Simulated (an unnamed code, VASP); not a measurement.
# AlN in two plane-wave programs, part 2 of 2

Aim: how closely do two programs agree when they are given the same cell, functional and k mesh? The cell is taken from a series of runs on this material, whose earlier steps may have relaxed, scaled, displaced or heated it; both programs get it as it stands.

VASP 6.6.1 and the unnamed code.

So far. Step 2 (VASP: single point, HSE06): The run ends at a pressure of -2.79 GPa.

## 3. The unnamed code: single point, HSE06

Level of this step: the unnamed code beside VASP: Kohn-Sham DFT, plane waves, HSE06 (unnamed code).

The unnamed code runs on its PAW soft_1 files.

The same cell, functional, mesh and smearing now go to the unnamed code.

Input file input.yaml:

```yaml
crystal:
  lattice:
    - [2.859901, 0.0, 0.0]
    - [0.0, 2.859901, 0.0]
    - [0.0, 0.0, 4.04451]
  atoms:
    - { symbol: Al, position: [0.0, 0.0, 0.0] }
    - { symbol: Al, position: [0.5, 0.5, 0.5] }
    - { symbol: "N", position: [0.0, 0.0, 0.5] }
    - { symbol: "N", position: [0.5, 0.5, 0.0] }
kpoints:
  mp_grid: { grid: [7, 7, 5] }
scf:
  occupations: { method: fermi_dirac, width: 0.02 }
hamiltonian:
  xc: hse06
  pseudopotentials: { kind: paw, paw: { folder: soft_1 } }
basis:
  ecutwfc: 600
output:
  forces: true
  stress: true
  write_density: true
  write_potential: true
  elf: true
  volumetric_format: npy
```

On the command line:

```bash
$ dft run input.yaml --threads 8 --pin off --max-ram 18432MiB --backend cpu --events-out ev --progress --plain --runs-dir out
```

Numbers of over 12 decimals in the logs are rounded to 6 here.

Log:

```text
Warning: output.stress: scf.convergence.dr2_threshold = 1e-7 eV (the SCF's general default) is looser than the 4e-10 eV advised for a printed stress (1e-10 eV for each atom of the cell: 4). What an SCF threshold leaves in a stress goes as its square root, and in the free energy as the threshold itself, and one threshold admits the most on a small cell: [figures from the program's tests cut] Set scf.convergence.dr2_threshold to 4e-10 eV or tighter. The threshold is an SCF's pass mark: one that does not reach it within its budget of iterations ends unconverged, or closes short of it on a stop that the run arms, and scf.convergence.dr2_threshold's page says what that costs each kind of run
Warning: output.stress: scf.exx.energy_threshold = 1e-6 eV is looser than the 4e-8 eV advised for a stress under a hybrid functional (1e-8 eV for each atom of the cell: 4). Every SCF of the exchange loop can meet its threshold on dr2 while the loop round them stops early: no threshold on dr2 bounds what that leaves in the stress. Set scf.exx.energy_threshold to 4e-8 eV or tighter. The threshold is the loop's pass mark: a loop that does not reach it within its budget of cycles ends unconverged, and scf.exx.energy_threshold's page has the law
Engine: dft, aarch64-unknown-linux-gnu
Pseudopotentials: kind: paw
Pseudopotential: Al, paw, valence charge 3, recommended cutoff 420 eV (normal), soft_1/Al.paw
Pseudopotential: N, paw, valence charge 5, recommended cutoff 420 eV (normal), soft_1/N.paw
Functional definition: HSE06
  parameter a = 0.25
  parameter omega = 0.11/bohr
  exchange = pbe_x - a*pbe_x_sr(omega) + a*exact_x_sr(omega)
  correlation = pbe_c
Crystal: 4 atoms, lattice volume = 33.080 Å³
Basis set: ecut = 600 eV, 1093 PW (Γ), exchange–correlation on 48×48×72 points (8 copies of the dense FFT grid, shifted against one another)
Bands: 12, of which v1, the nominal top of the filled ones, is band 8 counted from 1 (7 counted from 0)
Symmetry: 32 space group operations
Space group: Fm-3m (ITA 225), of the structure as read, at distance tolerance 3.2e-5 Å
k-points: 30 of 245
Non-local potential: Al, projectors of the file, l = 0: 2, l = 1: 2, l = 2: 1
Non-local potential: N, projectors of the file, l = 0: 2, l = 1: 2, l = 2: 1
PAW form: soft (Blöchl's): semilocal exchange-correlation on the pseudo side does not see the compensation charge
PAW frozen core: Al, regenerated for the run's functional, and the local potential with it (the file was generated under x = pbe(κ = 0.804, μ = 0.219515), c = pbe(β = 0.066725))
PAW frozen core: N, regenerated for the run's functional, and the local potential with it (the file was generated under x = pbe(κ = 0.804, μ = 0.219515), c = pbe(β = 0.066725))
PAW one-centre angular grid: Al, 110 points (default); XC on 64 Gauss nodes
PAW one-centre angular grid: N, 110 points (default); XC on 64 Gauss nodes
Initial density: superposition of atomic densities (chi_scale 0.1, normalization cell, long waves kept (reshape's long-wave potential 0.00 eV rms))
Initial wavefunctions: pseudopotential atomic-orbital guess
Functional: x = pbe(κ = 0.804, μ = 0.219515), c = pbe(β = 0.066725), warm-up for x = pbe(κ = 0.804, μ = 0.219515) + 0.25 (exact − pbe) at short range (hse, ω = 0.207870 Å⁻¹), c = pbe(β = 0.066725); HSE06 as pw.x's `hse` composes it (authors' and Libxc's form: `xc: wpbeh`)
SCF iter   1: F=—  HF=-1849.914019 eV  |F-HF|=—  |Δ(HF+E_count)|=         —  Δρ=1.34e-1  dr2=6.65e0  ethr=1.00e-1  ⟨swp⟩=4.8  Hψ=1283  notcnv=0
preconditioner: auto → none  [insulator: Δε(μ)=6.485 eV  Ē_g=15.735 eV  σ=0.020 eV  W_gap=1.00  n_scr=6 (ndim 8)  ℏωp=25.8 eV  f_vac=0.000  D(μ)=0.00/eV (n_scr^D=0)]
SCF iter   2: F=—  HF=-1848.050442 eV  |F-HF|=—  |Δ(HF+E_count)|=    1.86e0  Δρ=6.37e-2  dr2=7.03e-1  ethr=4.16e-2  ⟨swp⟩=3.6  Hψ=1018  notcnv=0  defer=5
SCF iter   3: F=—  HF=-1847.848299 eV  |F-HF|=—  |Δ(HF+E_count)|=   2.02e-1  Δρ=2.22e-2  dr2=7.41e-2  ethr=4.40e-3  ⟨swp⟩=3.5  Hψ=935  notcnv=0  defer=3
iter 4 solved again at ethr=6.33e-6 eV; its pass at ethr=4.63e-4 eV (dr2=1.01e-3 eV) is discarded
SCF iter   4: F=-1847.832491 eV  HF=-1847.833594 eV  |F-HF|=1.10e-3  |Δ(HF+E_count)|=   1.47e-2  Δρ=2.78e-3  dr2=1.38e-3  ethr=6.33e-6  ⟨swp⟩=4.3  Hψ=1824  notcnv=0  defer=14
eigensolver tolerance schedule calibrated: the retry pair's looser diagonalisation under-reported the residual by θ = 0.26 (0.14/decade); ethr = c·dr2/N_el runs at the constant in force after the calibration composes with the one it found (an armed cap, an earlier calibration), c = 5.0e-2
SCF 1 stopped early in 4 iterations: F = -1847.832491 eV  dr2 = 1.38e-3
  greatest PAW one-centre occupation: 0.787 electrons in one spin orbital (limit 2), on the N atom at site 3 (counted from 0), in its partial waves of l = 0
Initial density: handed on by an earlier stage of this run
Initial wavefunctions: those handed on with the density
Functional: x = pbe(κ = 0.804, μ = 0.219515) + 0.25 (exact − pbe) at short range (hse, ω = 0.207870 Å⁻¹), c = pbe(β = 0.066725); HSE06 as pw.x's `hse` composes it (authors' and Libxc's form: `xc: wpbeh`)
Exchange kernel: α = 0.2500, screened, ω = 0.2079 Å⁻¹, Wigner–Seitz truncation, v(0) = 1045.4070 eV·Å³, q-mesh 7×7×5, nearest image of the exchange supercell L = 20.02 Å, pair-density grid 18×18×24, without the augmentation charges, whose exchange is taken in its separable form by FFT convolution over the k-point mesh (sized by the pseudopotential files, 24×24×36 at the most), smooth part of the exact exchange by density-matrix convolution
Frozen-core exchange: fock
SCF iter   1: F=—  HF=-1848.857836 eV  |F-HF|=—  |Δ(HF+E_count)|=         —  Δρ=5.32e-3  dr2=6.75e-3  ethr=8.61e-5  ⟨swp⟩=5.1  Hψ=1455  notcnv=0
preconditioner: auto → none  [insulator: Δε(μ)=6.042 eV  Ē_g=16.771 eV  σ=0.020 eV  W_gap=1.00  n_scr=6 (ndim 8)  ℏωp=25.8 eV  f_vac=0.000  D(μ)=0.00/eV (n_scr^D=0)]
SCF iter   2: F=—  HF=-1848.854981 eV  |F-HF|=—  |Δ(HF+E_count)|=   2.85e-3  Δρ=7.73e-4  dr2=5.19e-4  ethr=1.90e-5  ⟨swp⟩=3.1  Hψ=793  notcnv=0  defer=1
SCF iter   3: F=—  HF=-1848.859672 eV  |F-HF|=—  |Δ(HF+E_count)|=   4.69e-3  Δρ=1.20e-3  dr2=1.84e-4  ethr=4.51e-7  ⟨swp⟩=4.2  Hψ=1300  notcnv=0  defer=1
SCF iter   4: F=—  HF=-1848.859600 eV  |F-HF|=—  |Δ(HF+E_count)|=   7.16e-5  Δρ=1.50e-4  dr2=6.87e-6  ethr=4.51e-7  ⟨swp⟩=3.0  Hψ=786  notcnv=0
SCF iter   5: F=-1848.859599 eV  HF=-1848.859600 eV  |F-HF|=9.52e-7  |Δ(HF+E_count)|=   6.14e-7  Δρ=7.42e-5  dr2=3.72e-6  ethr=1.35e-8  ⟨swp⟩=4.1  Hψ=970  notcnv=0
SCF 2 stopped early in 5 iterations: F = -1848.859599 eV  dr2 = 3.72e-6
  greatest PAW one-centre occupation: 0.788 electrons in one spin orbital (limit 2), on the N atom at site 3 (counted from 0), in its partial waves of l = 0
hybrid outer 1: dexx = +5.317e-3 eV, tail = 1.16e-5 eV
Exchange kernel: α = 0.2500, screened, ω = 0.2079 Å⁻¹, Wigner–Seitz truncation, v(0) = 1045.4070 eV·Å³, q-mesh 7×7×5, nearest image of the exchange supercell L = 20.02 Å, pair-density grid 18×18×24, without the augmentation charges, whose exchange is taken in its separable form by FFT convolution over the k-point mesh (sized by the pseudopotential files, 24×24×36 at the most), smooth part of the exact exchange by density-matrix convolution
Frozen-core exchange: fock
SCF iter   1: F=—  HF=-1848.859591 eV  |F-HF|=—  |Δ(HF+E_count)|=         —  Δρ=5.56e-5  dr2=4.47e-7  ethr=3.62e-7  ⟨swp⟩=4.7  Hψ=991  notcnv=0
preconditioner: auto → none  [insulator: Δε(μ)=6.028 eV  Ē_g=16.764 eV  σ=0.020 eV  W_gap=1.00  n_scr=6 (ndim 8)  ℏωp=25.8 eV  f_vac=0.000  D(μ)=0.00/eV (n_scr^D=0)]
SCF iter   2: F=—  HF=-1848.859591 eV  |F-HF|=—  |Δ(HF+E_count)|=   3.28e-8  Δρ=7.91e-6  dr2=3.40e-8  ethr=1.30e-9  ⟨swp⟩=3.8  Hψ=911  notcnv=0
SCF iter   3: F=—  HF=-1848.859591 eV  |F-HF|=—  |Δ(HF+E_count)|=   3.52e-7  Δρ=9.88e-6  dr2=2.16e-8  ethr=3.40e-11  ⟨swp⟩=4.8  Hψ=1340  notcnv=0  defer=2
SCF iter   4: F=-1848.859591 eV  HF=-1848.859591 eV  |F-HF|=0.00e0  |Δ(HF+E_count)|=   7.93e-9  Δρ=3.43e-7  dr2=2.03e-10  ethr=3.40e-11  ⟨swp⟩=3.3  Hψ=841  notcnv=0  defer=1
SCF 3 converged in 4 iterations: F = -1848.859591 eV  dr2 = 2.03e-10
  Residual-converged pass: ⟨swp⟩=3.0  Hψ=681  notcnv=0  max |occ|·‖R‖ = 2.4e-6 eV (tolerance 2.4e-6 eV)  dr2=2.03e-10  dr2_onsite=1.14e-11  max |Δocc| = 0.0e0
hybrid outer 2: dexx = +4.091e-7 eV, tail = 1.51e-9 eV, Δε = 6.88e-4 eV (about 8.20e-6 eV left of the loop's levels)
hybrid SCF converged: 2 outer / 9 inner (+4 warm-up), last move |dexx| = 4.09e-7 eV, tail = 1.51e-9 eV
Stability not checked: this state was not tested for a lower state beside it, because the functional holds exact exchange (a hybrid, or Hartree-Fock), whose exchange loop this test does not read (fock_operator; see scf.lower_state_search)
Free energy (F): -1848.859591 eV
Frozen-core exchange: fock
Harris-Foulkes:  -1848.859591 eV  (|F-HF|=0.00e0)
Internal energy: -1848.859591 eV  (E = F + TS)
E sigma→0 (E₀):  -1848.859591 eV
Fermi energy:    13.379823 eV
--- Per-component energies (eV) ---
  E_band       = 54.394436
  E_kinetic    = 321.227641
  E_local      = -310.467193  (includes V_loc(G=0)·N_el)
  E_nonlocal   = 84.620170
  E_hartree    = 123.931909
  E_xc         = -162.996532
  E_vxc        = -175.378870  (∫ρ·V_xc dr)
  E_exx        = -36.381106  (= α·E_x^exact, valence–valence)
  E_paw        = -1197.269952  (= ΣΔE_a)
  E_vpaw       = -40.708893  (= ΣTr[D̂ρ^β])
  E_aug_tail   = 0.000030  (compensation charges beyond the density's cutoff)
  E_ewald      = -671.390570
  E_core_change = -0.133989  (= ΣΔE_core)
  E_smearing   = -0.000000  (= −TS)
  E_closure    = 0.000001  (closes the sum)
  Σ components = -1848.859591   (vs F -1848.859591, Δ=-2.27e-13)
--- Forces (eV/Å), atoms counted from 1 ---
  atom   1  Al    -0.00000000     0.00000000     0.00000000
  atom   2  Al     0.00000000     0.00000000     0.00000000
  atom   3  N      0.00000000     0.00000000     0.00000000
  atom   4  N      0.00000000     0.00000000     0.00000000
  max |Σ_I F_I| component: 2.22e-31 eV/Å
--- Stress (GPa, compression-positive) ---
       -3.064084       0.000000       0.000000
        0.000000      -3.064084       0.000000
        0.000000       0.000000      -3.087378
  P = ⅓ Tr σ = -3.0718 GPa (-30.718 kbar)
--- Band table (eV; the first three rows and the last of 30) ---
  k-point 0: bands = ["-8.8159", "-4.3379", "2.3613", "7.3122", "7.3122", "10.3542", "10.3542", "10.3546", "16.3826", "16.8897"]
  k-point 1: bands = ["-8.5251", "-5.0423", "3.2299", "7.5311", "7.5311", "9.3643", "9.9555", "9.9555", "17.0355", "17.2570"]
  k-point 2: bands = ["-7.6861", "-6.4201", "5.1298", "7.3231", "8.1552", "8.1552", "9.0607", "9.0607", "18.3497", "18.7777"]
  k-point 29: bands = ["-4.4173", "-4.2818", "3.4993", "3.7040", "4.3147", "5.0776", "6.7643", "7.0724", "19.0743", "19.7561"]
  guard bands above this table: 2 of the run's 12 bands. The solve was not asked for them (output.publish_guard_bands: true or output.eigenvalues: true publishes all)
```

Together with a second run for the bands (not shown), it took 5.2 min on 8 threads of Arm Neoverse N1, shared host.

Reading the cycles: dr2 is the Hartree energy of the density residual (eV), the measure of convergence; HF is the Harris–Foulkes estimate of the energy, which meets the free energy F at convergence.

The run ends at a pressure of -3.07 GPa.

## 4. Differences

Known differences besides the potentials themselves: exact exchange at q = 0 is treated differently, which shows on coarse meshes; VASP keeps PBE cores, the unnamed code makes them for the functional; the cutoff is 600 eV in the unnamed code and 520 eV in VASP; VASP takes a coarser grid for exact exchange (PRECFOCK = Fast). Total energies have different zeros and are not compared.

The two programs side by side:

```tsv
quantity	unnamed code	VASP	difference
pressure (GPa)	-3.07	-2.79	-0.28
gap on the k mesh (eV)	6.028	5.961	+0.067
```

A gap on the mesh is an upper bound, since the band edges may lie between its points.

## 5. What came out

```json
{"difference in gap on the k mesh (single point, HSE06)": "0.067 eV"}
```

**Reading.** The difference in gap on the k mesh is 0.067 eV (single point, HSE06), within the 0.08 eV picked in this series as the mark of a large difference. How closely two codes agree says nothing of how well the functional describes the real material.

[Lines on the potential files, build, host, timing and source positions are cut from VASP's logs without a mark.]

[Logs are printed without paths, hosts, clocks, repeated set-up lines and the standing remarks that a program may print on its own settings, such as how far it seeks lower states.]

[Hosts, paths, dates, database ids (printed as entryN), source tags and the programs' standing remarks are cut or masked in the printed files.]

[VASP runs that did not converge can be left out without a line of their own.]
